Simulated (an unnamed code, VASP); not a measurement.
# InP (InP(110)): VASP beside the unnamed code, part 2 of 3

One calculation is typed for both programs; each brings its own data sets and cutoff. How far apart do they land?  The structure shown is the end of the VASP relaxation below.

VASP 6.6.1 and the unnamed code.

So far: The structure; VASP: relaxation, PBE.

## (3) the unnamed code: single point, PBE

Level of this step: the unnamed code beside VASP: Kohn-Sham DFT, plane waves, PBE (unnamed code).

The unnamed code runs on its default PAW (the set named soft_2) files.

The same cell, functional, mesh and smearing now go to the unnamed code, which takes its cutoff from its data sets.

input.yaml

```yaml
crystal:
  lattice:
    - [4.32661911, 0.0, 0.0]
    - [0.0, 6.11876343, 0.0]
    - [0.0, 0.0, 32.75615754]
  atoms:
    - { symbol: In, position: [0.0, 0.05754628, 0.25840512] }
    - { symbol: In, position: [0.5, 0.48869269, 0.30480258] }
    - { symbol: In, position: [0.0, 0.99346878, 0.37294988] }
    - { symbol: In, position: [0.5, 0.49326985, 0.43533466] }
    - { symbol: In, position: [0.0, 0.99691373, 0.5] }
    - { symbol: In, position: [0.5, 0.49326985, 0.56466534] }
    - { symbol: In, position: [0.0, 0.99346878, 0.62705012] }
    - { symbol: In, position: [0.5, 0.48869269, 0.69519742] }
    - { symbol: In, position: [0.0, 0.05754628, 0.74159488] }
    - { symbol: P, position: [0.0, 0.73355648, 0.30867093] }
    - { symbol: P, position: [0.5, 0.25927449, 0.23760461] }
    - { symbol: P, position: [0.0, 0.73878887, 0.43637658] }
    - { symbol: P, position: [0.5, 0.24086176, 0.37099321] }
    - { symbol: P, position: [0.0, 0.73878887, 0.56362342] }
    - { symbol: P, position: [0.5, 0.24216786, 0.5] }
    - { symbol: P, position: [0.0, 0.73355648, 0.69132907] }
    - { symbol: P, position: [0.5, 0.24086176, 0.62900679] }
    - { symbol: P, position: [0.5, 0.25927449, 0.76239539] }
hamiltonian:
  xc: pbe
  pseudopotentials: { kind: paw }
kpoints:
  mp_grid: { grid: [6, 4, 1] }
scf:
  occupations: { method: gaussian, width: 0.03 }
  n_extra_bands: 8
efield:
  axis: 3
  dipole_correction: true
  ramp_width: 0.04
output:
  forces: true
  eigenvalues: true
  write_density: true
  write_potential: true
  elf: true
  volumetric_format: npy
```

Launch:

```bash
$ dft run input.yaml --threads 8 --pin off --max-ram 18432MiB --backend cpu --events-out ev --progress --plain --runs-dir out
```

Numbers of over 12 decimals in the logs are rounded to 6 here.

The log of the run:

```text
scf.n_extra_bands = 8 over 81 filled bands (N_el = 162.0): the run solves 89 bands
Engine: dft, aarch64-unknown-linux-gnu
Pseudopotentials: kind: paw
Pseudopotential: In, paw, valence charge 13, recommended cutoff 420 eV (normal), In.paw
Pseudopotential: P, paw, valence charge 5, recommended cutoff 420 eV (normal), P.paw
Functional definition: PBE
  parameter kappa = 0.804
  parameter beta = 0.066725
  exchange = pbe_x(kappa = kappa, mu = beta*pi^2/3)
  correlation = pbe_c(beta = beta)
Crystal: 18 atoms, lattice volume = 867.172 Å³
Basis set: ecut = 420 eV, 17003 PW (Γ), exchange–correlation on 60×90×450 points (8 copies of the dense FFT grid, shifted against one another)
Bands: 89, of which v1, the nominal top of the filled ones, is band 81 counted from 1 (80 counted from 0)
Symmetry: 2 space group operations
k-points: 12 of 24 (time reversal used)
Non-local potential: In, projectors of the file, l = 0: 2, l = 1: 2, l = 2: 2, l = 3: 2
Non-local potential: P, projectors of the file, l = 0: 2, l = 1: 2, l = 2: 2
PAW form: soft (Blöchl's): semilocal exchange-correlation on the pseudo side does not see the compensation charge
PAW one-centre angular grid: In, 590 points (default); XC on 64 Gauss nodes
PAW one-centre angular grid: P, 110 points (default); XC on 64 Gauss nodes
Initial density: superposition of atomic densities (neutral atoms: chi_scale 0, normalization atom), corrected by the library's trained network
Initial wavefunctions: pseudopotential atomic-orbital guess
Functional: x = pbe(κ = 0.804, μ = 0.219515), c = pbe(β = 0.066725)
SCF iter   1: F=—  HF=-57183.921619 eV  |F-HF|=—  |Δ(HF+E_count)|=         —  Δρ=1.57e-3  dr2=8.56e-2  ethr=1.77e-3  p=-0.000 e·Å  D=-1.02e-15 V/Å  ΔV_dip=0.00 eV  dr2_dipole=1.10e-10  V_vac-E_F(+/−)=4.94/4.94 eV  ⟨swp⟩=8.3  Hψ=5152  notcnv=0
efield: sawtooth ramp at fractional position 0.9800 (placed from the atoms, in the widest stretch of the axis that holds none; the zero of the levels goes with the place), width 0.0400; the density the first Hamiltonian is built on has a dipole p = -0.000 e·Å; the dipole correction subtracts the counter field D = -1.02e-15 V/Å, which shifts the + side's vacuum level by +0.00 eV against the − side's; the planar-averaged density in the ramp window peaks in size at 8.5e-6 e/Å³
preconditioner: auto → Resta (q_TF=auto, 2.063 Å⁻¹)  ε∞=2.8  [insulator: Δε(μ)=0.661 eV  Ē_g=11.912 eV  σ=0.030 eV  W_gap=1.00  n_scr=138 (ndim 8)  ℏωp=16.0 eV  f_vac=0.411  D(μ)=0.00/eV (n_scr^D=0)  ε∞_Penn≈2.8  vacuum switching on, ρ_ref=1.0e-2 e/Å³]
SCF iter   2: F=—  HF=-57183.915487 eV  |F-HF|=—  |Δ(HF+E_count)|=   6.13e-3  Δρ=9.05e-4  dr2=5.80e-2  ethr=5.29e-5  p=-0.000 e·Å  D=-1.79e-6 V/Å  ΔV_dip=0.00 eV  dr2_dipole=6.90e-9  V_vac-E_F(+/−)=5.09/5.09 eV  ⟨swp⟩=3.7  Hψ=2434  notcnv=0  defer=25
SCF iter   3: F=—  HF=-57183.910618 eV  |F-HF|=—  |Δ(HF+E_count)|=   4.87e-3  Δρ=5.00e-4  dr2=5.13e-3  ethr=3.58e-5  p=-0.000 e·Å  D=-5.59e-6 V/Å  ΔV_dip=0.00 eV  dr2_dipole=3.84e-9  V_vac-E_F(+/−)=4.96/4.96 eV  ⟨swp⟩=3.1  Hψ=1343  notcnv=0  defer=25
SCF iter   4: F=—  HF=-57183.911437 eV  |F-HF|=—  |Δ(HF+E_count)|=   8.19e-4  Δρ=1.84e-4  dr2=6.81e-4  ethr=3.17e-6  p=0.000 e·Å  D=6.55e-6 V/Å  ΔV_dip=-0.00 eV  dr2_dipole=1.34e-8  V_vac-E_F(+/−)=4.95/4.95 eV  ⟨swp⟩=2.0  Hψ=1316  notcnv=0  defer=25
SCF iter   5: F=—  HF=-57183.911706 eV  |F-HF|=—  |Δ(HF+E_count)|=   2.70e-4  Δρ=7.98e-5  dr2=1.79e-4  ethr=4.21e-7  p=-0.000 e·Å  D=-1.34e-5 V/Å  ΔV_dip=0.00 eV  dr2_dipole=5.85e-8  V_vac-E_F(+/−)=4.94/4.94 eV  ⟨swp⟩=2.0  Hψ=1462  notcnv=0  defer=25
SCF iter   6: F=—  HF=-57183.911756 eV  |F-HF|=—  |Δ(HF+E_count)|=   4.93e-5  Δρ=2.93e-5  dr2=1.41e-5  ethr=1.10e-7  p=0.000 e·Å  D=1.77e-5 V/Å  ΔV_dip=-0.00 eV  dr2_dipole=1.13e-7  V_vac-E_F(+/−)=4.94/4.94 eV  ⟨swp⟩=2.0  Hψ=1344  notcnv=0  defer=25
SCF iter   7: F=—  HF=-57183.911558 eV  |F-HF|=—  |Δ(HF+E_count)|=   1.98e-4  Δρ=1.05e-5  dr2=2.04e-6  ethr=8.73e-9  p=-0.000 e·Å  D=-4.83e-5 V/Å  ΔV_dip=0.00 eV  dr2_dipole=8.33e-7  V_vac-E_F(+/−)=4.94/4.94 eV  ⟨swp⟩=2.7  Hψ=2130  notcnv=0  defer=25
SCF iter   8: F=—  HF=-57183.911560 eV  |F-HF|=—  |Δ(HF+E_count)|=   2.65e-6  Δρ=5.81e-6  dr2=3.67e-6  ethr=1.26e-9  p=0.001 e·Å  D=1.07e-4 V/Å  ΔV_dip=-0.00 eV  dr2_dipole=4.01e-6  V_vac-E_F(+/−)=4.94/4.94 eV  ⟨swp⟩=2.2  Hψ=1604  notcnv=0  defer=25  recentre
SCF iter   9: F=-57183.911560 eV  HF=-57183.911560 eV  |F-HF|=2.92e-8  |Δ(HF+E_count)|=   4.15e-7  Δρ=2.27e-6  dr2=8.21e-8  ethr=6.17e-11  p=-0.000 e·Å  D=-8.90e-6 V/Å  ΔV_dip=0.00 eV  dr2_dipole=2.92e-8  V_vac-E_F(+/−)=4.94/4.94 eV  ⟨swp⟩=17.2  Hψ=10101  notcnv=0
SCF 1 converged in 9 iterations: F = -57183.911560 eV  dr2 = 8.21e-8
  greatest PAW one-centre occupation: 0.982 electrons in one spin orbital (limit 2), on the In atom at site 8 (counted from 0), in its partial waves of l = 2
WARN: The output density's exchange-correlation potential varies sharply where the density is thin. Do not read a vacuum level from v_tot or v_xc, or from such a field of the output density. On a cell that repeats whose density bears no net charge and no dipole along the vacuum's axis use v_es (v_loc + v_h of the components); under efield.dipole_correction with no amplitude use v_es + v_field, which holds any externa [...]
SCF converged after 9 iterations
Free energy (F): -57183.911560 eV
Harris-Foulkes:  -57183.911560 eV  (|F-HF|=2.92e-8)
Internal energy: -57183.911560 eV  (E = F + TS)
E sigma→0 (E₀):  -57183.911560 eV
Fermi energy:    1.427701 eV
Dipole field:    D = 0.000102 V/Å  (p = 0.000487 e·Å, saw-weighted, corrected)
Work function:   Φ+ = 4.9384 eV   Φ− = 4.9418 eV
Levels:          The Fermi level and band energies are counted from a zero that moves with the ramp; work functions are not
--- Per-component energies (eV) ---
  E_band       = -1378.801013
  E_kinetic    = 2792.459112
  E_local      = -105412.688573  (includes V_loc(G=0)·N_el)
  E_nonlocal   = 3609.461332
  E_hartree    = 50928.927528
  E_xc         = -2476.669108
  E_vxc        = -1421.262775  (∫ρ·V_xc dr)
  E_paw        = -42522.425399  (= ΣΔE_a)
  E_vpaw       = -2804.635666  (= ΣTr[D̂ρ^β])
  E_aug_tail   = 0.000256  (compensation charges beyond the density's cutoff)
  E_efield     = 0.000000  (sawtooth field / dipole correction)
  E_vefield    = 0.000000  (∫n·V_field dr)
  E_ewald      = 35897.023292
  E_smearing   = -0.000000  (= −TS)
  E_closure    = 0.000000  (closes the sum)
  Σ components = -57183.911560   (vs F -57183.911560, Δ=0.00e0)
--- Forces (eV/Å), atoms counted from 1 ---
  atom   1  In     0.00000000     0.02266423     0.01480041
  atom   2  In     0.00000000     0.02099314     0.02632796
  atom   3  In     0.00000000    -0.01435791     0.00110434
  atom   4  In     0.00000000    -0.02006555     0.00211672
  atom   5  In     0.00000000    -0.04210255     0.00005680
  atom   6  In     0.00000000    -0.02005353    -0.00201104
  atom   7  In     0.00000000    -0.01434069    -0.00102346
  atom   8  In     0.00000000     0.02101503    -0.02627515
  atom   9  In     0.00000000     0.02269181    -0.01478579
  atom  10  P      0.00000000     0.03852055    -0.03249136
  atom  11  P      0.00000000    -0.04575211     0.15385341
  atom  12  P      0.00000000     0.02113528     0.00558063
  atom  13  P      0.00000000     0.00559900     0.02547412
  atom  14  P      0.00000000     0.02113337    -0.00569886
  atom  15  P      0.00000000    -0.01542404    -0.00006628
  atom  16  P      0.00000000     0.03851356     0.03242731
  atom  17  P      0.00000000     0.00559280    -0.02557202
  atom  18  P      0.00000000    -0.04574620    -0.15386809
  max |Σ_I F_I| component: 5.04e-5 eV/Å
--- Band table (eV; the first three rows and the last of 12) ---
  k-point 0: bands = [... 77 lower, 0.9771, 1.0027, 1.0553, 1.0693, 1.7861, 2.4066, 2.8558, 3.0036, ... 4 higher]
  k-point 1: bands = [... 77 lower, 0.6519, 0.6563, 0.8314, 0.8860, 2.5712, 2.6158, 2.7696, 2.7940, ... 4 higher]
  k-point 2: bands = [... 77 lower, 0.2699, 0.3080, 0.5683, 0.5686, 2.3830, 2.4290, 2.7109, 2.7550, ... 4 higher]
  k-point 11: bands = [... 77 lower, 0.1798, 0.2747, 0.5421, 0.6988, 2.4764, 2.8996, 2.9208, 3.6805, ... 4 higher]
```

The job ended after 39 s (8 threads of Arm Neoverse N1, shared host; peak memory 3.1 GiB; 5 min of CPU time).

The column dr2 measures how far the density is from self-consistency, as an energy; F and HF (Harris–Foulkes) agree once it is small.

## (4) Comparison

Known differences besides the PAW data sets themselves: the data sets hold 162 valence electrons in the unnamed code (default PAW (the set named soft_2) files) and 72 in VASP; the cutoff is 420 eV in the unnamed code and 320 eV in VASP (PREC = Normal, projectors in real space); VASP leaves aspherical gradient terms in its spheres out (LASPH is not set), the unnamed code keeps them. Total energies have different zeros and are not compared.

The two programs side by side:

```
              quantity  unnamed  VASP  difference
gap on the k mesh (eV)   0.717  0.750      -0.033
```

At this near-relaxed geometry the largest component of a force difference is 137 meV/Å.

## (5) Further runs

The difference is large enough to ask for its cause, so further runs change the set-up of one program at a time, as the table lists.

```
                                       run  r.m.s. force difference (meV/Å)
                                  as above                               31
  unnamed's larger PAW set (cutoff 620 eV)                               30
norm-conserving potentials (cutoff 952 eV)                               29
```

Wall times of the further runs, in the table's order: the unnamed code 1.7 min and the unnamed code 2.6 min, on 8 threads of Arm Neoverse N1, shared host.

## (6) VASP: band structure, PBE

The same path points are solved in both programs, so levels can be compared one by one.

INCAR

```
SYSTEM = InP
PREC = Normal
ENCUT = 320
EDIFF = 1E-06
NELM = 120
ISMEAR = 0
SIGMA = 0.03
LREAL = Auto
ALGO = Fast
GGA = PE
NBANDS = 54
LORBIT = 11
LWAVE = .FALSE.
LCHARG = .TRUE.
KPAR = 2
IDIPOL = 3
LDIPOL = .TRUE.
DIPOL = 0.5 0.5 0.5
LVHAR = .TRUE.
LVACPOTAV = .TRUE.
NEDOS = 1500
```

POSCAR

```
InP
1.0
    4.3266191128      0.0000000000      0.0000000000
    0.0000000000      6.1187634285      0.0000000000
    0.0000000000      0.0000000000     32.7561575404
In P
9 9
Direct
    0.0000000000      0.0575462821      0.2584051182
    0.5000000000      0.4886926946      0.3048025823
    0.0000000000      0.9934687818      0.3729498814
    0.5000000000      0.4932698477      0.4353346630
    0.0000000000      0.9969137260      0.5000000000
    0.5000000000      0.4932698477      0.5646653370
    0.0000000000      0.9934687818      0.6270501186
    0.5000000000      0.4886926946      0.6951974177
    0.0000000000      0.0575462821      0.7415948818
    0.0000000000      0.7335564831      0.3086709296
    0.5000000000      0.2592744904      0.2376046131
    0.0000000000      0.7387888710      0.4363765769
    0.5000000000      0.2408617564      0.3709932062
    0.0000000000      0.7387888710      0.5636234231
    0.5000000000      0.2421678601      0.5000000000
    0.0000000000      0.7335564831      0.6913290704
    0.5000000000      0.2408617564      0.6290067938
    0.5000000000      0.2592744904      0.7623953869
```

KPOINTS

```
Automatic mesh
0
Gamma
6 4 1
0 0 0
```

KPOINTS_OPT

```
Line mode
14
Line-mode
Reciprocal
  0.00000000   0.00000000   0.00000000 GAMMA
  0.50000000   0.00000000   0.00000000 X

  0.50000000   0.00000000   0.00000000 X
  0.50000000   0.50000000   0.00000000 S

  0.50000000   0.50000000   0.00000000 S
  0.00000000   0.50000000   0.00000000 Y

  0.00000000   0.50000000   0.00000000 Y
  0.00000000   0.00000000   0.00000000 GAMMA

  0.00000000   0.00000000   0.00000000 GAMMA
  0.50000000   0.50000000   0.00000000 S
```

PAW data sets: In and P (PBE family, release 64).

Launch:

```bash
$ mpirun -np 4 vasp_std
```

The log of the run:

```text
[banner, memory and clock lines left out]
running    4 mpi-ranks, on    1 nodes
[...]
LDA part: xc-table for (Slater+PW92), standard interpolation
 POSCAR, INCAR and KPOINTS ok, starting setup
[...]
entering main loop
       N       E                     dE             d eps       ncg     rms          rms(c)
DAV:   1     0.296482887901E+03    0.29648E+03   -0.17571E+04  1296   0.667E+02
DAV:   2    -0.365940215471E+02   -0.33308E+03   -0.32126E+03  1708   0.145E+02
DAV:   3    -0.752931996878E+02   -0.38699E+02   -0.38244E+02  1568   0.509E+01
DAV:   4    -0.770473015221E+02   -0.17541E+01   -0.17468E+01  1808   0.125E+01
[...]
RMM:  28    -0.731026148814E+02   -0.21072E-05   -0.68571E-07   905   0.174E-03    0.133E-03
RMM:  29    -0.731026159453E+02   -0.10639E-05   -0.81168E-08   625   0.888E-04    0.634E-04
RMM:  30    -0.731026163259E+02   -0.38060E-06   -0.27551E-09   377   0.652E-04
|                                                                             |
[...]
|     workfunction values.                                                    |
|                                                                             |

   1 F= -.73102616E+02 E0= -.73102616E+02  d E =-.111387E-11
 Start KPOINTS_OPT (optional k-point list driver)
k-point batch [1-12\70]
       N       E                     dE             ncg
DAV:   1     0.311981828520E+03   -0.60064E+04     1296
DAV:   2    -0.358645466965E+04   -0.38984E+04     1692
DAV:   3    -0.404178783277E+04   -0.45533E+03     1570
DAV:   4    -0.406244172244E+04   -0.20654E+02     1792
[...]
DAV:   8    -0.406306657177E+04   -0.79529E-04     1818
DAV:   9    -0.406306657510E+04   -0.33299E-05     1402
DAV:  10    -0.406306657531E+04   -0.20295E-06     1098
[...]
k-point batch [61-70\70]
       N       E                     dE             ncg
DAV:   1     0.326872246279E+03   -0.10994E+05     1080
DAV:   2    -0.285013647390E+04   -0.31770E+04     1476
DAV:   3    -0.319702289302E+04   -0.34689E+03     1320
DAV:   4    -0.321169520763E+04   -0.14672E+02     1504
[...]
DAV:   8    -0.321221609878E+04   -0.59234E-04     1512
DAV:   9    -0.321221610104E+04   -0.22584E-05     1152
DAV:  10    -0.321221610116E+04   -0.12909E-06     1024
```

Parts of OUTCAR (step 6):

```text
  Total       -9.6091894     -5.9293149     -0.5131226      0.0000000      0.0000000      0.0000000
  in kB      -17.7538300    -10.9549353     -0.9480395      0.0000000      0.0000000      0.0000000
  external PRESSURE =      -9.8856016 kB  Pullay stress =       0.0000000 kB

 POSITION                                       TOTAL-FORCE (eV/Angst)
 -----------------------------------------------------------------------------------
      0.00000      0.35211      8.46436         0.000000      0.009910     -0.002803
      2.16331      2.99019      9.98416         0.000000      0.011250      0.025918
      0.00000      6.07880     12.21641         0.000000      0.000754     -0.006504
      2.16331      3.01820     14.25989         0.000000     -0.002711      0.001677
      0.00000      6.09988     16.37808         0.000000     -0.009203      0.000000
      2.16331      3.01820     18.49627         0.000000     -0.002711     -0.001677
      0.00000      6.07880     20.53975         0.000000      0.000754      0.006504
      2.16331      2.99019     22.77200         0.000000      0.011250     -0.025918
      0.00000      0.35211     24.29180         0.000000      0.009910      0.002803
      0.00000      4.48846     10.11087         0.000000     -0.011815     -0.013849
      2.16331      1.58644      7.78301        -0.000000     -0.007290      0.019599
      0.00000      4.52047     14.29402         0.000000      0.008371     -0.003429
      2.16331      1.47378     12.15231        -0.000000     -0.002151      0.017303
      0.00000      4.52047     18.46214         0.000000      0.008371      0.003429
[...]
-----------------------------------------------------------------------------------
    total drift:                                0.000000     -0.004459     -0.000001

  FREE ENERGIE OF THE ION-ELECTRON SYSTEM (eV)
  ---------------------------------------------------
  free  energy   TOTEN  =       -73.1026163259 eV

  energy  without entropy=      -73.1026163259  energy(sigma->0) =      -73.10261633

[... 2 parts as in an earlier step ...]

[... 1 further part left out ...]
[key lines of the parts left out:]
E-fermi :  -0.4396
```

[end of part 2 of 3]

[Lines on the potential files, build, host, timing and source positions are cut from VASP's logs without a mark.]

[Logs are printed without paths, hosts, clocks, repeated set-up lines and the standing remarks that a program may print on its own settings, such as how far it seeks lower states.]

[Hosts, paths, dates, database ids (printed as entryN), source tags and the programs' standing remarks are cut or masked in the printed files.]
